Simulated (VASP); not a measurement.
VASP runs on BaF2 (fluorite) share one base input (PBE GGA, plane waves, VASP's PBE PAW potentials (set 64)) and change the settings named in each case.

**KPOINTS**
```
Automatic mesh
0
Gamma
6 6 6
0 0 0
```

**POSCAR**
```
BaF2
1.0
  0.0000000000   3.1057700000   3.0679120000
  3.1675960000   0.0000000000   3.0679120000
  3.1675960000   3.1057700000   0.0000000000
Ba F
1 2
Cartesian
  0.0000000000   0.0000000000   0.0000000000
  1.5837980000   1.5528850000   1.5339560000
  4.7925600776   4.6586550000   4.6018680000
```

### INCAR
```
ALGO = Normal
EDIFF = 1E-6
ENCUT = 520
GGA = PE
ISIF = 2
ISMEAR = 0
LASPH = T
LCHARG = F
LMAXMIX = 4
LREAL = F
LWAVE = F
NELM = 100
PREC = Accurate
SIGMA = 0.05
SYSTEM = BaF2
```

POTCAR, in this order: Ba_sv F (PBE.64 set). Program: vasp_std.

```json
[
 {"change": "base run", "E(σ→0) (eV/atom)": "-5.7040", "pressure (GPa)": "1.55", "largest force (eV/Å)": "0.120", "gap on the mesh (eV)": "6.67"},
 {"change": "AGGAC = 0.0, GGA = BO, LUSE_VDW = .TRUE., PARAM1 = 0.1833333333, PARAM2 = 0.22", "E(σ→0) (eV/atom)": "-3.8372", "pressure (GPa)": "0.21", "largest force (eV/Å)": "0.128", "gap on the mesh (eV)": "6.52"},
 {"change": "GGA removed, LMIXTAU = .TRUE., METAGGA = SCAN", "E(σ→0) (eV/atom)": "-19.6449", "pressure (GPa)": "-0.47", "largest force (eV/Å)": "0.121", "gap on the mesh (eV)": "7.14"},
 {"change": "GGA = RP", "E(σ→0) (eV/atom)": "-5.4423", "pressure (GPa)": "4.32", "largest force (eV/Å)": "0.124", "gap on the mesh (eV)": "6.97"},
 {"change": "IVDW = 11", "E(σ→0) (eV/atom)": "-5.7900", "pressure (GPa)": "0.66", "largest force (eV/Å)": "0.119", "gap on the mesh (eV)": "6.67"},
 {"change": "GGA = AM", "E(σ→0) (eV/atom)": "-5.7111", "pressure (GPa)": "-0.25", "largest force (eV/Å)": "0.109", "gap on the mesh (eV)": "6.75"},
 {"change": "GGA = PS", "E(σ→0) (eV/atom)": "-5.8768", "pressure (GPa)": "-1.38", "largest force (eV/Å)": "0.110", "gap on the mesh (eV)": "6.54"}
]
```
 Energies of different potentials or functionals have different zeros. Unless said otherwise, spin-orbit coupling is left out, though it shifts the bands of the heavy elements here.

Left out are runs that ran out of time, are held back, or changed the cell or the kind of run, fixed moments of cells without a moment, rows past the twelfth, gaps on odd meshes, pressures of charged cells and columns that move by less than the noise.

The compound is BaF2 in the fluorite structure. The cell was not relaxed at this level, it is distorted from the ideal structure.
